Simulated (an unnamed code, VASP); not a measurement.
**C ((9,9) graphene nanotube bundle) in two plane-wave programs**

One calculation is typed for both programs; each brings its own data sets. How far apart do they land? The cell is taken from a series of runs on this material, whose earlier steps may have relaxed, scaled, displaced or heated it; both programs get it as it stands.

Program: the unnamed code. Level of theory: plane waves, with VASP 6.6.1 beside it; PBE with D3(BJ). Results are calculated unless marked as measured.

### 1. Set-up

The cell holds 108 atoms: 108 C. Cell: a = 15.506 Å, b = 15.506 Å, c = 7.380 Å, α = 90.0°, β = 90.0°, γ = 120.0°. It derives from C (graphene). Graphene sheet (a = 2.46 A) rolled into an (9,9) tube of diameter 12.21 A, 3 periods, hexagonal bundle with 3.3 A between walls; (so at first; earlier steps may have moved the atoms), displaced by a Gaussian of 0.02 A. The structure's axis is c.

### 2. The unnamed code: single point, PBE with D3(BJ)

The unnamed code runs on its default PAW (the set named soft_2) files.

With cell and atoms fixed, the geometry can't cause a difference; cores, projectors, grids and the points listed under the comparison can.

The input, input.yaml:

```yaml
crystal:
  lattice:
    - [15.50642, 0.0, 0.0]
    - [-7.75321, 13.42896, 0.0]
    - [0.0, 0.0, 7.38]
  atoms:
    - { symbol: C, position: [0.41636, 0.05099, 0.16889] }
    - { symbol: C, position: [0.43638, 0.10551, 0.99946] }
    - { symbol: C, position: [0.45164, 0.20309, 0.00272] }
    - { symbol: C, position: [0.45437, 0.24856, 0.16428] }
    - { symbol: C, position: [0.43613, 0.33116, 0.16892] }
    - { symbol: C, position: [0.41591, 0.36379, 0.00037] }
    - { symbol: C, position: [0.36246, 0.41582, 0.33423] }
    - { symbol: C, position: [0.3288, 0.43308, 0.1667] }
    - { symbol: C, position: [0.24836, 0.45248, 0.16788] }
    - { symbol: C, position: [0.20412, 0.45388, 0.00077] }
    - { symbol: C, position: [0.10426, 0.43559, 0.00052] }
    - { symbol: C, position: [0.05252, 0.41861, 0.17059] }
    - { symbol: C, position: [0.94821, 0.36564, 0.16734] }
    - { symbol: C, position: [0.89422, 0.32952, 0.33277] }
    - { symbol: C, position: [0.79617, 0.24984, 0.33494] }
    - { symbol: C, position: [0.74977, 0.20416, 0.17078] }
    - { symbol: C, position: [0.6712, 0.1073, 0.16556] }
    - { symbol: C, position: [0.63332, 0.05222, 0.99715] }
    - { symbol: C, position: [0.58239, 0.9469, 0.99826] }
    - { symbol: C, position: [0.56404, 0.89798, 0.16305] }
    - { symbol: C, position: [0.54694, 0.79841, 0.16201] }
    - { symbol: C, position: [0.54527, 0.74854, 0.99748] }
    - { symbol: C, position: [0.56504, 0.67009, 0.00455] }
    - { symbol: C, position: [0.5828, 0.63525, 0.16743] }
    - { symbol: C, position: [0.63709, 0.58354, 0.16804] }
    - { symbol: C, position: [0.66887, 0.56415, 0.99784] }
    - { symbol: C, position: [0.74851, 0.54563, 0.99754] }
    - { symbol: C, position: [0.79634, 0.5468, 0.17111] }
    - { symbol: C, position: [0.89338, 0.56176, 0.16635] }
    - { symbol: C, position: [0.94582, 0.58224, 0.9993] }
[... 72 atom lines left out ...]
    - { symbol: C, position: [0.05345, 0.63768, 0.66467] }
    - { symbol: C, position: [0.10456, 0.66817, 0.83544] }
    - { symbol: C, position: [0.20258, 0.74889, 0.83398] }
    - { symbol: C, position: [0.24972, 0.79865, 0.99944] }
    - { symbol: C, position: [0.32934, 0.89411, 0.99325] }
    - { symbol: C, position: [0.35988, 0.94578, 0.83524] }
kpoints:
  mp_grid: { grid: [1, 1, 2] }
hamiltonian:
  xc: pbe
  dispersion: d3bj
scf:
  occupations: { method: gaussian, width: 0.05 }
output:
  forces: true
  stress: true
  populations: intrinsic
  dos:
    method: { smearing: { sigma: 0.1 } }
    de: 0.1
    projected: { site_lists: { C: [C] } }
  eigenvalues: true
  write_density: true
  write_potential: true
  volumetric_format: npy
```

On the command line:

```console
dft run input.yaml --threads 8 --pin off --max-ram 15872MiB --backend cpu --events-out ev --progress --plain --runs-dir out
```

Numbers of over 12 decimals in the logs are rounded to 6 here.

Log:

```text
Engine: dft, aarch64-unknown-linux-gnu
Pseudopotentials: kind: paw
Pseudopotential: C, paw, valence charge 4, recommended cutoff 420 eV (normal), C.paw
Functional definition: PBE
  parameter kappa = 0.804
  parameter beta = 0.066725
  exchange = pbe_x(kappa = kappa, mu = beta*pi^2/3)
  correlation = pbe_c(beta = beta)
Crystal: 108 atoms, lattice volume = 1536.775 Å³
Basis set: ecut = 420 eV, 30037 PW (Γ), exchange–correlation on 216×216×100 points (8 copies of the dense FFT grid, shifted against one another)
Bands: 324, of which v1, the nominal top of the filled ones, is band 216 counted from 1 (215 counted from 0)
Symmetry: 1 space group operations
Space group: P1 (ITA 1), of the structure as read, at distance tolerance 1.2e-4 Å
k-points: 2
Non-local potential: C, projectors of the file, l = 0: 2, l = 1: 2, l = 2: 1
PAW form: soft (Blöchl's): semilocal exchange-correlation on the pseudo side does not see the compensation charge
PAW one-centre angular grid: C, 110 points (default); XC on 64 Gauss nodes
Initial density: superposition of atomic densities (neutral atoms: chi_scale 0, normalization atom), corrected by the library's trained network
Initial wavefunctions: pseudopotential atomic-orbital guess
Functional: x = pbe(κ = 0.804, μ = 0.219515), c = pbe(β = 0.066725)
SCF iter   1: F=—  HF=-27104.718343 eV  |F-HF|=—  |Δ(HF+E_count)|=         —  Δρ=3.85e-3  dr2=5.25e-1  ethr=1.77e-3  ⟨swp⟩=10.5  Hψ=3520  notcnv=0  defer=154
preconditioner: auto → LDOS  [insulator: Δε(μ)=0.058 eV  Ē_g=15.057 eV  σ=0.050 eV  W_gap=0.59  n_scr=280 (ndim 8)  ℏωp=19.7 eV  f_vac=0.372  D(μ)=19.19/eV (n_scr^D=98)  ε∞_Penn≈2.7  β→1.0]
SCF iter   2: F=—  HF=-27104.713700 eV  |F-HF|=—  |Δ(HF+E_count)|=   4.64e-3  Δρ=2.54e-3  dr2=2.38e-1  ethr=1.22e-4  ⟨swp⟩=2.0  Hψ=1078  notcnv=0  defer=205
SCF iter   3: F=—  HF=-27104.657695 eV  |F-HF|=—  |Δ(HF+E_count)|=   5.60e-2  Δρ=4.61e-4  dr2=7.04e-3  ethr=5.52e-5  ⟨swp⟩=2.0  Hψ=775  notcnv=0  defer=205
SCF iter   4: F=—  HF=-27104.658176 eV  |F-HF|=—  |Δ(HF+E_count)|=   4.80e-4  Δρ=1.45e-4  dr2=7.41e-4  ethr=1.63e-6  ⟨swp⟩=2.0  Hψ=843  notcnv=0  defer=205
SCF iter   5: F=—  HF=-27104.658154 eV  |F-HF|=—  |Δ(HF+E_count)|=   2.18e-5  Δρ=8.98e-5  dr2=1.88e-4  ethr=1.72e-7  ⟨swp⟩=2.0  Hψ=706  notcnv=0  defer=205
SCF iter   6: F=—  HF=-27104.658126 eV  |F-HF|=—  |Δ(HF+E_count)|=   2.74e-5  Δρ=3.49e-5  dr2=3.36e-5  ethr=4.35e-8  ⟨swp⟩=2.0  Hψ=801  notcnv=0  defer=205
SCF iter   7: F=—  HF=-27104.656828 eV  |F-HF|=—  |Δ(HF+E_count)|=   1.30e-3  Δρ=1.26e-5  dr2=7.35e-6  ethr=7.77e-9  ⟨swp⟩=2.5  Hψ=952  notcnv=0  defer=205
SCF iter   8: F=—  HF=-27104.656829 eV  |F-HF|=—  |Δ(HF+E_count)|=   9.50e-7  Δρ=4.82e-6  dr2=1.55e-6  ethr=1.70e-9  ⟨swp⟩=2.5  Hψ=774  notcnv=0  defer=205
SCF iter   9: F=—  HF=-27104.656829 eV  |F-HF|=—  |Δ(HF+E_count)|=   2.16e-7  Δρ=2.30e-6  dr2=3.37e-7  ethr=3.58e-10  ⟨swp⟩=2.5  Hψ=769  notcnv=0  defer=205
SCF iter  10: F=-27104.656829 eV  HF=-27104.656829 eV  |F-HF|=2.43e-8  |Δ(HF+E_count)|=   5.93e-8  Δρ=1.07e-6  dr2=4.79e-8  ethr=2.31e-11  ⟨swp⟩=30.0  Hψ=7396  notcnv=0
SCF 1 converged in 10 iterations: F = -27104.656829 eV  dr2 = 4.79e-8
  greatest PAW one-centre occupation: 0.689 electrons in one spin orbital (limit 2), on the C atom at site 49 (counted from 0), in its partial waves of l = 0
[...]
k-point 1: bands = [... 212 lower, 0.8935, 0.9138, 0.9442, 0.9966, 4.1975, 4.2311, 4.3408, 4.3716, ... 104 higher]
--- intrinsic populations: 108 sites ---
  site symbol       q [e]
     0      C      3.9969
     1      C      4.0031
     2      C      3.9987
     3      C      4.0014
     4      C      3.9990
     5      C      4.0010
     6      C      3.9991
     7      C      4.0007
     8      C      3.9975
     9      C      4.0014
    10      C      3.9978
    11      C      3.9990
    12      C      4.0030
    13      C      3.9965
    14      C      4.0022
    15      C      3.9997
    16      C      4.0017
    17      C      4.0022
    18      C      3.9992
    19      C      4.0016
    20      C      3.9986
    21      C      4.0018
    22      C      4.0011
    23      C      3.9999
[...]
100      C      3.9990
   101      C      4.0035
   102      C      3.9954
   103      C      4.0017
   104      C      4.0005
   105      C      3.9969
   106      C      4.0022
   107      C      3.9979
  spilling = 0.000000 (of n_electrons = 432.000000)
```

Wall time 41 s (8 threads of Arm Neoverse V1, shared host); peak memory 4.8 GiB.

### 3. VASP: single point, PBE with D3(BJ)

The same cell, functional, mesh and smearing now go to VASP, with its own data sets.

Lines of VASP's logs that name or quote its potential files are left out.

The input, INCAR:

```
SYSTEM = C
PREC = Accurate
ENCUT = 600
EDIFF = 1E-06
NELM = 120
ISMEAR = 0
SIGMA = 0.05
LREAL = Auto
ALGO = Normal
GGA = PE
IVDW = 12
NBANDS = 296
LORBIT = 11
LWAVE = .FALSE.
LCHARG = .FALSE.
ISIF = 2
LASPH = .TRUE.
GGA_COMPAT = .FALSE.
KPAR = 2
```

The input, POSCAR:

```
C
1.0
   15.5064200000      0.0000000000      0.0000000000
   -7.7532100000     13.4289600000      0.0000000000
    0.0000000000      0.0000000000      7.3800000000
C
108
Direct
    0.4163600000      0.0509900000      0.1688900000
    0.4363800000      0.1055100000      0.9994600000
    0.4516400000      0.2030900000      0.0027200000
    0.4543700000      0.2485600000      0.1642800000
    0.4361300000      0.3311600000      0.1689200000
    0.4159100000      0.3637900000      0.0003700000
    0.3624600000      0.4158200000      0.3342300000
    0.3288000000      0.4330800000      0.1667000000
    0.2483600000      0.4524800000      0.1678800000
    0.2041200000      0.4538800000      0.0007700000
    0.1042600000      0.4355900000      0.0005200000
    0.0525200000      0.4186100000      0.1705900000
    0.9482100000      0.3656400000      0.1673400000
    0.8942200000      0.3295200000      0.3327700000
    0.7961700000      0.2498400000      0.3349400000
    0.7497700000      0.2041600000      0.1707800000
    0.6712000000      0.1073000000      0.1655600000
    0.6333200000      0.0522200000      0.9971500000
    0.5823900000      0.9469000000      0.9982600000
    0.5640400000      0.8979800000      0.1630500000
    0.5469400000      0.7984100000      0.1620100000
    0.5452700000      0.7485400000      0.9974800000
    0.5650400000      0.6700900000      0.0045500000
    0.5828000000      0.6352500000      0.1674300000
    0.6370900000      0.5835400000      0.1680400000
    0.6688700000      0.5641500000      0.9978400000
    0.7485100000      0.5456300000      0.9975400000
    0.7963400000      0.5468000000      0.1711100000
    0.8933800000      0.5617600000      0.1663500000
    0.9458200000      0.5822400000      0.9993000000
[... 72 atom lines left out ...]
    0.0534500000      0.6376800000      0.6646700000
    0.1045600000      0.6681700000      0.8354400000
    0.2025800000      0.7488900000      0.8339800000
    0.2497200000      0.7986500000      0.9994400000
    0.3293400000      0.8941100000      0.9932500000
    0.3598800000      0.9457800000      0.8352400000
```

The input, KPOINTS:

```
Automatic mesh
0
Gamma
1 1 2
0 0 0
```

PAW data sets: C (PBE family, release 64).

On the command line:

```console
mpirun -np 8 vasp_std
```

Log:

```text
[banner, memory and clock lines left out]
running    8 mpi-ranks, on    1 nodes
[...]
|                                                                             |
|           W    W    AA    RRRRR   N    N  II  N    N   GGGG   !!!           |
|           W    W   A  A   R    R  NN   N  II  NN   N  G    G  !!!           |
|           W    W  A    A  R    R  N N  N  II  N N  N  G       !!!           |
|           W WW W  AAAAAA  RRRRR   N  N N  II  N  N N  G  GGG   !            |
|           WW  WW  A    A  R   R   N   NN  II  N   NN  G    G                |
|           W    W  A    A  R    R  N    N  II  N    N   GGGG   !!!           |
|                                                                             |
|     For optimal performance we recommend to set                             |
|       NCORE = 2 up to number-of-cores-per-socket                            |
|     NCORE specifies how many cores store one orbital (NPAR=cpu/NCORE).      |
|     This setting can greatly improve the performance of VASP for DFT.       |
|     The default, NCORE=1 might be grossly inefficient on modern             |
|     multi-core architectures or massively parallel machines. Do your        |
|     Unfortunately you need to use the default for GW and RPA                |
|     calculations (for HF NCORE is supported but not extensively tested      |
|     yet).                                                                   |
|                                                                             |

 LDA part: xc-table for (Slater+PW92), standard interpolation
 POSCAR, INCAR and KPOINTS ok, starting setup
[...]
entering main loop
       N       E                     dE             d eps       ncg     rms          rms(c)
DAV:   1     0.285405873578E+04    0.28541E+04   -0.21922E+05  1184   0.144E+03
DAV:   2    -0.704352685229E+03   -0.35584E+04   -0.33908E+04  1552   0.317E+02
DAV:   3    -0.104705979458E+04   -0.34271E+03   -0.33864E+03  1432   0.964E+01
DAV:   4    -0.105678220059E+04   -0.97224E+01   -0.96740E+01  1520   0.181E+01
[...]
DAV:  20    -0.987201975128E+03   -0.11166E-04   -0.27106E-07   848   0.770E-04    0.284E-04
DAV:  21    -0.987201976600E+03   -0.14715E-05   -0.43339E-08   888   0.379E-04    0.181E-04
DAV:  22    -0.987201976858E+03   -0.25842E-06   -0.15014E-08   840   0.239E-04
   1 F= -.99944146E+03 E0= -.99942886E+03  d E =-.251832E-01
```

Hardware: 8 MPI ranks of AMD EPYC 9R45 (Zen 5), shared host.

OUTCAR, selected parts (step 3):

```text
  FREE ENERGIE OF THE ION-ELECTRON SYSTEM (eV)
  ---------------------------------------------------
  free  energy   TOTEN  =      -999.4414561722 eV

  energy  without entropy=     -999.4162729773  energy(sigma->0) =     -999.42886457
```

The gap is read on the k-mesh alone, so it is an upper bound where the band edges lie off the mesh. The gap is under twice the smearing width, so the edge states are partly filled and the run can't tell a small gap from a semimetal.

### 4. Differences

Known differences besides the potentials themselves: the cutoff is 420 eV in the unnamed code and 600 eV in VASP (PREC = Accurate, projectors in real space). Total energies have different zeros and are not compared.

The two programs side by side:

```csv
quantity,unnamed code,VASP,difference
pressure (GPa),2.49,2.50,0.00
```

Forces on 10 of the 108 atoms, those with the largest forces and the largest differences (eV/Å; atoms numbered as in POSCAR):

```csv
atom,"unnamed code x, y, z","VASP x, y, z"
C28,"-1.030, -0.395, -2.841","-1.033, -0.402, -2.848"
C33,"0.247, 0.157, -1.604","0.256, 0.158, -1.615"
C40,"-1.448, 2.223, 2.393","-1.448, 2.234, 2.397"
C48,"-0.618, -0.442, -0.027","-0.631, -0.439, -0.035"
C49,"2.272, 1.722, -3.877","2.274, 1.734, -3.882"
C57,"-0.641, 0.349, -2.636","-0.648, 0.350, -2.650"
C58,"-2.116, 2.917, 1.528","-2.127, 2.922, 1.527"
C71,"-1.036, -2.332, 1.649","-1.029, -2.336, 1.651"
C74,"-0.139, -0.411, 3.140","-0.130, -0.415, 3.146"
C108,"0.976, 1.963, -2.185","0.981, 1.965, -2.189"
```

The forces differ by 5.6 meV/Å r.m.s., which is 0.5 % of the r.m.s. force of 1.092 eV/Å (both taken over all components). Where the cell holds vacuum, a pressure given here is an average over it and none of the material.

### 5. Results

| Quantity | Value |
| --- | --- |
| r.m.s. force difference (single point, PBE with D3(BJ)) | 0.51 % of the r.m.s. force |

The r.m.s. force difference is 0.51 % of the r.m.s. force (single point, PBE with D3(BJ)), within the 3 % picked in this series as the mark of a large difference. Such differences can come from data sets, numerical settings and the points named under the comparisons, not from the functional's error against experiment.

[Lines on the potential files, build, host, timing and source positions are cut from VASP's logs without a mark.]

[Logs are printed without paths, hosts, clocks, repeated set-up lines and the standing remarks that a program may print on its own settings, such as how far it seeks lower states.]

[Hosts, paths, dates, database ids (printed as entryN), source tags and the programs' standing remarks are cut or masked in the printed files.]

[VASP runs that did not converge can be left out without a line of their own.]
